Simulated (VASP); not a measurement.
# Hf6B3Ru7W8 in VASP: notebook

Runs on Hf6B3Ru7W8. Level: PBE. Tasks: single point.

All numbers are computed with VASP 6.6.1; they aren't measurements. Logs are shortened: lines on timing, memory, paths and dates and some standing lists are left out, and cuts for length are marked.

## 1. The cell of the first run

The cell holds a disordered packing, 24 atoms: a = 7.377 Å, b = 7.258 Å, c = 6.959 Å, α = 91.78°, β = 90.90°, γ = 92.39°.

## 2. Single point, PBE

Contents of INCAR:

```
SYSTEM = Hf6B3Ru7W8
PREC = Accurate
ENCUT = 420
EDIFF = 1E-6
ISMEAR = -1
SIGMA = 0.3637
LREAL = Auto
LASPH = .TRUE.
NELM = 120
ALGO = Normal
ISIF = 2
LWAVE = .FALSE.
LCHARG = .TRUE.
GGA = PE
LELF = .TRUE.
LVHAR = .TRUE.
ISYM = -1
NBANDS = 158
GGA_COMPAT = .FALSE.
```

Contents of KPOINTS:

```
explicit points
1
Reciprocal
  0.25000000   0.25000000   0.25000000 1
```

Contents of POSCAR:

```
Hf6B3Ru7W8
1.0
    7.3750040000     -0.1530220000     -0.0573130000
   -0.1530220000      7.2550850000     -0.1107270000
   -0.0573130000     -0.1107270000      6.9577420000
W Ru Hf B
8 7 6 3
Direct
    0.3055677135      0.5972905390      0.1623456564
    0.8174918254      0.7094901490      0.6493095928
    0.6726154936      0.9761847560      0.4572995982
    0.3163304185      0.8709190955      0.4573189267
    0.4409869148      0.0125680897      0.1519038662
    0.4206129227      0.1527421001      0.7671921815
    0.0147674721      0.5249120728      0.3606523937
    0.7451337941      0.0390631004      0.8907786740
    0.5573842203      0.5042175770      0.8914115903
    0.6903175900      0.3197206128      0.1933714812
    0.3604219943      0.2757548074      0.3965435005
    0.5492974174      0.5684979096      0.4700846842
    0.1935297389      0.5186066473      0.6798522463
    0.6931129457      0.3089538424      0.6181496690
    0.4505329504      0.8116314164      0.8307861813
    0.0727446106      0.1764252632      0.1179635939
    0.0090454938      0.8425985138      0.2667883963
    0.1362875320      0.8680805858      0.8512146622
    0.6626646925      0.7544824393      0.1056016274
    0.0506679842      0.1681426444      0.6176620037
    0.9257944531      0.4969934528      0.9791995236
    0.2075322507      0.3720551198      0.9116703153
    0.7918612173      0.0204160723      0.1751528804
    0.3947400046      0.3104997218      0.1189228397
```

Potentials or basis: VASP PAW PBE potentials, release 64 (W_sv, Ru_pv, Hf_pv, B).

Launch:

```sh
cat potpaw_PBE.64/W_sv/POTCAR potpaw_PBE.64/Ru_pv/POTCAR potpaw_PBE.64/Hf_pv/POTCAR potpaw_PBE.64/B/POTCAR > POTCAR
mpirun -np 1 vasp_std > vasp.out
```

OUTCAR:

```text
SYSTEM = Hf6B3Ru7W8
   PREC = Accurate
   ENCUT = 420
   EDIFF = 1E-6
   ISMEAR = -1
   LREAL = Auto
   LASPH = .TRUE.
   NELM = 120
   ISIF = 2
   GGA = PE
   ISYM = -1

 ion  position               nearest neighbor table
   1  0.306  0.597  0.162-  24 2.22  22 2.43   7 2.61   9 2.76  12 2.79   4 2.81  19 2.86  11 2.93
                            17 2.96  15 3.01  21 3.11   5 3.14  18 3.24  16 3.44
   2  0.817  0.709  0.649-  12 2.49   3 2.64   7 2.83  18 2.90  21 2.92   8 2.95   9 2.96  14 3.01
                            15 3.11  13 3.16  17 3.19  19 3.40
   3  0.673  0.976  0.457-  23 2.19  14 2.63   2 2.64   4 2.71   5 2.73  19 2.89  17 3.01  12 3.06
                             8 3.07  10 3.14   6 3.15  20 3.23  11 3.26  15 3.32
   4  0.316  0.871  0.457-   5 2.56  17 2.61   3 2.71   1 2.81  15 2.82  12 2.85  11 2.99   6 2.99
                            18 3.06  13 3.14  20 3.16   7 3.33  19 3.67
   5  0.441  0.013  0.152-  24 2.22  19 2.55   4 2.56  23 2.59  11 2.61  15 2.63   3 2.73  10 2.83
                             6 2.90   8 2.91  16 3.02   1 3.14  18 3.17  17 3.48
   6  0.421  0.153  0.767-  22 2.48  14 2.52  15 2.55  24 2.68   8 2.70  11 2.79   9 2.81   5 2.90
                            20 2.91  18 2.96   4 2.99   3 3.15  13 3.27  16 3.57
   7  0.015  0.525  0.361-  17 2.42  13 2.57   1 2.61  21 2.72   2 2.83  10 2.97  16 3.05  11 3.20
                            20 3.21   4 3.33  14 3.36  19 3.62
   8  0.745  0.039  0.891-  23 2.01  19 2.64  15 2.69   6 2.70  14 2.80   5 2.91  10 2.93   2 2.95
                            16 2.99   3 3.07  20 3.10  18 3.20  21 3.56  17 3.60
   9  0.557  0.504  0.891-  19 2.41  15 2.44  24 2.45  14 2.58  10 2.72  22 2.72   1 2.76  21 2.78
                             6 2.81   2 2.96  12 2.98  13 3.05
  10  0.690  0.320  0.193-  24 2.23  23 2.33  21 2.63   9 2.72   5 2.83  12 2.84  11 2.85   8 2.93
                            14 2.96   7 2.97  16 3.09   3 3.14  19 3.25
  11  0.360  0.276  0.397-  24 1.97  12 2.53   5 2.61   6 2.79  10 2.85  20 2.87  14 2.88  16 2.90
                            13 2.92   1 2.93   4 2.99   7 3.20   3 3.26
  12  0.549  0.568  0.470-  14 2.45   2 2.49  11 2.53   1 2.79  10 2.84   4 2.85   9 2.98  19 3.02
                            13 3.04   3 3.06  15 3.14
  13  0.194  0.519  0.680-  22 1.96   7 2.57  20 2.73  18 2.82  21 2.90  11 2.92  15 2.95  12 3.04
                             9 3.05   4 3.14   2 3.16   6 3.27
  14  0.693  0.309  0.618-  12 2.45   6 2.52   9 2.58   3 2.63   8 2.80  20 2.87  11 2.88  10 2.96
                             2 3.01  21 3.25   7 3.36
  15  0.451  0.812  0.831-  18 2.38   9 2.44  19 2.51   6 2.55   5 2.63   8 2.69   4 2.82  13 2.95
                             1 3.01   2 3.11  12 3.14   3 3.32
  16  0.073  0.176  0.118-  22 2.26  23 2.36  24 2.53  17 2.69  21 2.80  11 2.90  18 2.92   8 2.99
                             5 3.02   7 3.05  10 3.09   1 3.44  20 3.48  20 3.49   6 3.57
  17  0.009  0.843  0.267-  23 2.20   7 2.42   4 2.61  16 2.69  19 2.82   1 2.96   3 3.01  18 3.06
                             2 3.19  21 3.19  20 3.35   5 3.48   8 3.60
  18  0.136  0.868  0.851-  15 2.38  13 2.82  20 2.84   2 2.90  16 2.92   6 2.96  17 3.06   4 3.06
                             5 3.17   8 3.20  21 3.21   1 3.24
  19  0.663  0.754  0.106-  23 2.15   9 2.41  15 2.51   5 2.55   8 2.64  17 2.82   1 2.86  21 2.88
                             3 2.89  12 3.02  10 3.25   2 3.40   7 3.62   4 3.67
  20  0.051  0.168  0.618-  22 2.70  13 2.73  18 2.84  14 2.87  11 2.87   6 2.91   8 3.10   4 3.16
                             7 3.21   3 3.23  17 3.35  16 3.48  16 3.49  21 3.57
  21  0.926  0.497  0.979-  22 2.35  10 2.63   7 2.72   9 2.78  16 2.80  19 2.88  13 2.90   2 2.92
                             1 3.11  17 3.19  18 3.21  14 3.25   8 3.56  20 3.57
  22  0.208  0.372  0.912-  13 1.96  24 2.05  16 2.26  21 2.35   1 2.43   6 2.48  20 2.70   9 2.72

  23  0.792  0.020  0.175-   8 2.01  19 2.15   3 2.19  17 2.20  10 2.33  16 2.36   5 2.59
  24  0.395  0.310  0.119-  11 1.97  22 2.05   5 2.22   1 2.22  10 2.23   9 2.45  16 2.53   6 2.68

IMPORTANT INFORMATION: All symmetrisations will be switched off!
NOSYMM: (Re-)initialisation of all symmetry stuff for point group C_1.

----------------------------------------------------------------------------------------

                                     Primitive cell

  volume of cell :     372.0038

  direct lattice vectors                    reciprocal lattice vectors
     7.375004000 -0.153022000 -0.057313000     0.135661925  0.002879094  0.001163306
    -0.153022000  7.255085000 -0.110727000     0.002879094  0.137928948  0.002218747
    -0.057313000 -0.110727000  6.957742000     0.001163306  0.002218747  0.143769681

  length of vectors
     7.376813981  7.257543287  6.958859029     0.135697459  0.137976834  0.143791506

  position of ions in fractional coordinates (direct lattice)
     0.305567713  0.597290539  0.162345656
     0.817491825  0.709490149  0.649309593
     0.672615494  0.976184756  0.457299598
     0.316330419  0.870919095  0.457318927
     0.440986915  0.012568090  0.151903866
     0.420612923  0.152742100  0.767192182
[... 16 lines left out ...]
     0.791861217  0.020416072  0.175152880
     0.394740005  0.310499722  0.118922840

  ion indices of the primitive-cell ions
   primitive index   ion index
                 1           1
                 2           2
                 3           3
                 4           4
                 5           5
                 6           6
[... 16 lines left out ...]
                23          23
                24          24

----------------------------------------------------------------------------------------

 KPOINTS: explicit points

Read explicit list of k-points.

 Found      1 k-points:

 Following reciprocal coordinates:
            Coordinates               Weight
  0.250000  0.250000  0.250000      1.000000
   k-points           NKPTS =      1   k-points in BZ     NKDIM =      1   number of bands    NBANDS=    158
   number of dos      NEDOS =    301   number of ions     NIONS =     24
   total plane-waves  NPLWV = 120000
   dimension x,y,z NGX =    50 NGY =   50 NGZ =   48
   dimension x,y,z NGXF=   100 NGYF=  100 NGZF=   96
   ions per type =               8   7   6   3
   NGX,Y,Z   is equivalent  to a cutoff of  11.27, 11.45, 11.47 a.u.
   NGXF,Y,Z  is equivalent  to a cutoff of  22.54, 22.91, 22.93 a.u.
 SYSTEM =  Hf6B3Ru7W8
   PREC   = accura    normal or accurate (medium, high low for compatibility)
   ISTART =      0    job   : 0-new  1-cont  2-samecut
   ICHARG =      2    charge: 1-file 2-atom 10-const
   ISPIN  =      1    spin polarized calculation?
   LNONCOLLINEAR =      F non collinear calculations
   LSORBIT =      F    spin-orbit coupling
   LASPH  =      T    aspherical Exc in radial PAW
   ENCUT  =  420.0 eV  30.87 Ry    5.56 a.u.  12.33 12.13 11.63*2*pi/ulx,y,z
   NELM   =    120;   NELMIN=  2; NELMDL= -5     # of ELM steps
   EDIFF  = 0.1E-05   stopping-criterion for ELM
   LREAL  =      T    real-space projection
   EDIFFG = 0.1E-04   stopping-criterion for IOM
   NSW    =      0    number of steps for IOM
   IBRION =     -1    ionic relax: 0-MD 1-quasi-New 2-CG
   NFREE  =      0    steps in history (QN), initial steepest desc. (CG)
   ISIF   =      2    stress and relaxation
   ISYM   =     -1    0-nonsym 1-usesym 2-fastsym
   POTIM  = 0.5000    time-step for ionic-motion
   TEBEG  =    0.0;   TEEND  =   0.0 temperature during run
   PSTRESS=    0.0 pullay stress
   NELECT =     279.0000    total number of electrons
   NUPDOWN=      -1.0000    fix difference up-down
   EMIN   =  10.00;   EMAX   =-10.00  energy-range for DOS
   EFERMI =   0.00;   METHOD = LEGACY
   ISMEAR =    -1;   SIGMA  =   0.36  broadening in eV -4-tet -1-fermi 0-gaus
   EFERMI_NEDOS =   21; number of points for ismear=-14 and -15
   IALGO  =     38    algorithm
   IMIX   =      4    mixing-type and parameters
     AMIX     =   0.40;   BMIX     =  1.00
     AMIX_MAG =   1.60;   BMIX_MAG =  1.00
  volume/ion in A,a.u.               =      15.50       104.60
  Fermi-wavevector in a.u.,A,eV,Ry     =   1.487398  2.810774 30.100876  2.212352
  Thomas-Fermi vector in A             =   2.600563
   LORBIT       =      0    0 simple, 1 ext, 2 COOP (PROOUT), +10 PAW based schemes
   GGA     = PE    functional components
   LHFCALC =     F    Hartree Fock is set to
   AEXX    =    0.0000 exact exchange contribution
   IVDW    =     0    specifies the selected vdW correction
   LEPSILON=     F    determine dielectric tensor
   LRPA    =     F    only Hartree local field effects (RPA)
 non-spin polarized calculation
  energy-cutoff  :      420.00
  volume of cell :      372.00
 maximum number of plane-waves:      7265
 NGX is ok and might be reduce to    50
   NGX = 25   NGY = 25   NGZ = 23

 number of electron     278.9999994 magnetization

 Free energy of the ion-electron system (eV)
  ---------------------------------------------------
  ext. energy  EPLUGINS =         0.00000000
  ---------------------------------------------------
  free energy    TOTEN  =      -244.79650428 eV

  energy without entropy =     -236.27856966  energy(sigma->0) =     -240.53753697

 E-fermi :   9.0376     XC(G=0): -12.8666

 val. band max:        9.0282409188   @ k =   0.2500   0.2500   0.2500
 cond. band min:       9.0826187381   @ k =   0.2500   0.2500   0.2500
 fundamental gap:      0.0543778194
 Fermi energy:         9.0375562958

 k-point     1 :       0.2500    0.2500    0.2500
  band No.  band energies     occupation
      1     -65.0117      2.00000
      2     -64.8571      2.00000
      3     -64.7945      2.00000
      4     -64.7338      2.00000
      5     -64.6914      2.00000
      6     -64.6063      2.00000
[... 143 lines left out ...]
    150      10.0488      0.11678
    151      10.1716      0.08473
 [bands above 151 left out]

------------------------ aborting loop because EDIFF is reached ----------------------------------------

  FORCE on cell =-STRESS in cart. coord.  units (eV):
  Direction    XX          YY          ZZ          XY          YZ          ZX
  --------------------------------------------------------------------------------------
  -------------------------------------------------------------------------------------
  Total       20.4479338     41.8621963     25.3134302     -3.5347745     -5.5635377      9.0084145
  in kB       88.0668895    180.2956450    109.0220205    -15.2238656    -23.9615144     38.7982008
  external PRESSURE =     125.7948517 kB  Pullay stress =       0.0000000 kB

 VOLUME and BASIS-vectors are now :
 -----------------------------------------------------------------------------
  energy-cutoff  :      420.00
  volume of cell :      372.00
      direct lattice vectors                 reciprocal lattice vectors
     7.375004000 -0.153022000 -0.057313000     0.135661925  0.002879094  0.001163306
    -0.153022000  7.255085000 -0.110727000     0.002879094  0.137928948  0.002218747
    -0.057313000 -0.110727000  6.957742000     0.001163306  0.002218747  0.143769681

 POSITION                                       TOTAL-FORCE (eV/Angst)
 -----------------------------------------------------------------------------------
      2.15286      4.26866      1.04591        -0.640143     -0.095640     -0.158362
      5.88322      4.95042      4.39232         0.222977      0.388851      0.186625
      4.78496      6.92874      3.03513        -0.201906      0.738717      1.919616
      2.17346      6.21955      3.06734         0.873142     -0.340273      1.829111
      3.24165      0.00688      1.03024        -1.014901      0.513246     -1.101285
      3.03468      0.95884      5.29691        -1.275360      1.888223      0.751983
[... 16 lines left out ...]
      5.82682      0.00755      1.17102        -1.829873      3.538631      2.215966
      2.85688      2.17913      0.77043         0.478920      0.304286     -3.526912
 -----------------------------------------------------------------------------------
    total drift:                                0.005130     -0.000460     -0.008814

  FREE ENERGIE OF THE ION-ELECTRON SYSTEM (eV)
  ---------------------------------------------------
  free  energy   TOTEN  =      -244.7965042822 eV

  energy  without entropy=     -236.2785696623  energy(sigma->0) =     -240.53753697
```

It took 2.4 min on 1 thread of Intel Xeon 6975P-C (Granite Rapids), shared host; peak memory 0.36 GiB.

What came out:

| Property | Result |
| --- | --- |
| Free energy | -244.7965 eV |
| Pressure | 12.6 GPa |
| Largest force | 5.466 eV/Å |
| Band gap on the k mesh | zero (an odd number of electrons rules out a gap without spin polarisation) |

Forces on the atoms (eV/Å):
```
W   -0.640 -0.096 -0.158
W    0.223  0.389  0.187
W   -0.202  0.739  1.920
W    0.873 -0.340  1.829
W   -1.015  0.513 -1.101
W   -1.275  1.888  0.752
W   -0.916 -3.822  2.516
W    1.790  1.672 -4.010
Ru  -1.241 -3.402 -1.638
Ru  -0.159 -0.777  1.412
Ru  -0.626  0.166  2.321
Ru  -1.124  2.584 -0.449
Ru   1.550  1.584 -0.768
Ru   1.666 -1.024 -0.237
Ru   1.437 -1.095 -3.232
Hf   0.603  1.350  0.993
Hf   0.657  0.979  0.603
Hf  -2.108 -0.848  0.195
Hf   1.409 -4.306  3.057
Hf  -1.199  0.933 -0.332
Hf   0.090 -0.142 -2.479
B    1.556 -0.788 -0.068
B   -1.830  3.539  2.216
B    0.479  0.304 -3.527
```

Caveat: the atoms stand as in a frame of molecular dynamics; so wide a smearing shifts energies and pressures; spin-orbit coupling is left out, which moves the levels of the heavy elements.

## 3. Single point, PBE

Contents of INCAR:

```
PREC = Accurate
ENCUT = 420
EDIFF = 1E-6
ISMEAR = -1
SIGMA = 0.3637
LREAL = Auto
LASPH = True
NELM = 120
ALGO = Normal
ISIF = 2
LWAVE = False
LCHARG = False
GGA = PE
ISYM = -1
NBANDS = 158
GGA_COMPAT = False
```

KPOINTS is that of step 2.

Contents of POSCAR:

```
Hf6B3Ru7W8
1.0
    7.3750040000     -0.1530220000     -0.0573130000
   -0.1530220000      7.2550850000     -0.1107270000
   -0.0573130000     -0.1107270000      6.9577420000
W Ru Hf B
8 7 6 3
Direct
    0.2956272088      0.5972131910      0.1754765996
    0.8190620616      0.7000891113      0.6305191643
    0.6622826100      0.9841579296      0.4343531649
    0.3366364270      0.8755330956      0.4634754776
    0.4610548721      0.0130400361      0.1534226653
    0.4203761347      0.1713265789      0.7634731922
   -0.0002875125      0.5189600910      0.3521414585
    0.7308112919      0.0472627636      0.8919609626
    0.5754622431      0.5067192367      0.8875500081
    0.7067308953      0.2909508029      0.1983024058
    0.3560452912      0.2944436892      0.3941877825
    0.5461387039      0.5961668509      0.4606368869
    0.2022976510      0.5196425598      0.6508164210
    0.6738810296      0.3168532480      0.6160342469
    0.4647701846      0.8140886649      0.8236961027
    0.0727026073      0.1789738728      0.1278781312
    0.0105142346      0.8479377050      0.2886849211
    0.1214454123      0.8686299335      0.8419191438
    0.6619249231      0.7423508940      0.1064668955
    0.0375972675      0.1701523528      0.6133153934
    0.9306239785      0.5049098826      0.9970031957
    0.2237194590      0.3457367846      0.8798103509
    0.8031282742      0.0435649219      0.2079431091
    0.4060781518      0.3431797566      0.0683429800
```

Potentials or basis: VASP PAW PBE potentials, release 64 (W_sv, Ru_pv, Hf_pv, B).

Launch:

```sh
cat potpaw_PBE.64/W_sv/POTCAR potpaw_PBE.64/Ru_pv/POTCAR potpaw_PBE.64/Hf_pv/POTCAR potpaw_PBE.64/B/POTCAR > POTCAR
mpirun -np 1 vasp_std > vasp.out
```

Wall time 2.1 min (1 thread of Intel Xeon 6975P-C (Granite Rapids), shared host); peak memory 0.36 GiB.

The run converged. Its results:

```yaml
Free_energy: -243.4786 eV
Pressure: 15.9 GPa
Largest_force: 7.227 eV/Å
Band_gap_on_the_k_mesh: zero (an odd number of electrons rules out a gap without spin polarisation)
```

Forces on the atoms (eV/Å):
```
W    0.472  0.517 -1.595
W    0.562  1.122  1.441
W    0.229 -0.045  7.223
W   -1.820  0.154  1.623
W   -3.983  2.062 -2.541
W   -1.791 -1.103  0.129
W   -0.592 -3.838  3.609
W    2.825  1.197 -2.041
Ru  -1.732 -2.801 -1.408
Ru  -1.462  3.787  1.201
Ru   0.049 -0.718 -0.777
Ru  -1.358  0.379 -0.222
Ru   0.899  1.363  0.921
Ru   3.252 -0.816 -1.442
Ru  -0.369 -0.657 -2.914
Hf   2.245  1.424 -0.537
Hf   0.953  0.554  0.087
Hf   0.029 -0.973  0.601
Hf   2.571 -1.122  3.874
Hf  -0.955  1.214 -0.315
Hf   0.923 -0.639 -5.064
B   -1.025  1.467  1.021
B   -0.003 -0.199 -3.112
B    0.080 -2.325  0.239
```

Stress tensor (GPa, compression positive):
```
13.47 -0.44  2.29
-0.44 20.28 -0.08
 2.29 -0.08 13.92
```

Levels at points of the mesh, in eV from the Fermi level:
```tsv
k point	band 138	band 139	band 140	band 141	band 142	band 143
(0.25, 0.25, 0.25)	-0.25	-0.18	-0.10	0.12	0.24	0.31
```

Caveat: the atoms stand as in a frame of molecular dynamics; so wide a smearing shifts energies and pressures; spin-orbit coupling is left out, which moves the levels of the heavy elements.

[end of part 1 of 3]
